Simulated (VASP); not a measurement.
TmHOs:

```xyz
6
Lattice="3.5118 0.0000 0.0000 0.0000 3.5118 0.0000 0.0000 0.0000 7.4156" Properties=species:S:1:pos:R:3 pbc="T T T"
Tm    0.0000    0.0000    3.7078
Tm    1.7559    1.7559    3.7078
H     0.0000    1.7559    3.7078
H     1.7559    0.0000    3.7078
Os    0.0000    0.0000    1.5352
Os    0.0000    0.0000    5.8804
```

The cell was generated, and may not be a known phase.

| Property | Result |
| --- | --- |
| Program | VASP 6.6.1 |
| Task | relaxation of cell and atoms |
| Functional | PBE |
| Potentials or basis | VASP PAW PBE potentials, release 64 (Tm_3, H, Os), 4f in core |
| Cutoff | 600 eV |
| k mesh | 5 × 5 × 2 |
| Occupations | gaussian, width 0.2 eV |
| Spin | no spin polarisation |

At the start: pressure 42.2 GPa; volume 15.24 Å³/atom.

Q: How do energy, volume and symmetry change on relaxing?

A: Over 10 steps the energy falls by 1185.5 meV/atom and the volume is 22.78 Å³/atom (+49.4 %); space group P4/mmm (No. 123, to 0.1 Å) before and after.

The path:
```csv
step,energy change (eV),largest force (eV/Å),pressure (GPa),volume (Å³)
1,0.0000,7.2773,42.19,91.46
2,-4.8426,1.3875,-7.34,155.32
3,-5.1051,0.8872,-2.43,131.23
4,-5.1176,0.9042,-4.09,136.80
5,-7.0797,0.6452,-0.47,137.70
6,-7.0799,0.6819,-0.58,137.71
7,-7.1023,0.1778,0.53,136.22
8,-7.1032,0.0204,0.33,136.46
9,-7.1122,0.0031,-0.38,136.71
10,-7.1132,0.0061,-0.22,136.65
```

Final structure:
```
Tm H Os
1.0
     4.33282    0.00000    0.00000
     0.00000    4.33282    0.00000
     0.00000    0.00000    7.27912
Tm H Os
2 2 2
Direct
  0.00000 0.00000 0.50000
  0.50000 0.50000 0.50000
  0.00000 0.50000 0.50000
  0.50000 0.00000 0.50000
  0.00000 0.00000 0.15278
  0.00000 0.00000 0.84722
```

Caveat: the k points lie up to 0.43 Å⁻¹ apart in the final cell; the volume moved by over 15 % at a fixed basis, so the end points are rough; the highest band is partly filled, so the run has too few bands.

The PBE cell relaxation behind this (6 atoms in its input) needed 2.9 min of wall time on one MPI rank of Intel Xeon 6975P-C (Granite Rapids). The command was `mpirun -np 1 vasp_std > vasp.out`. The host was shared, so the time is rough.
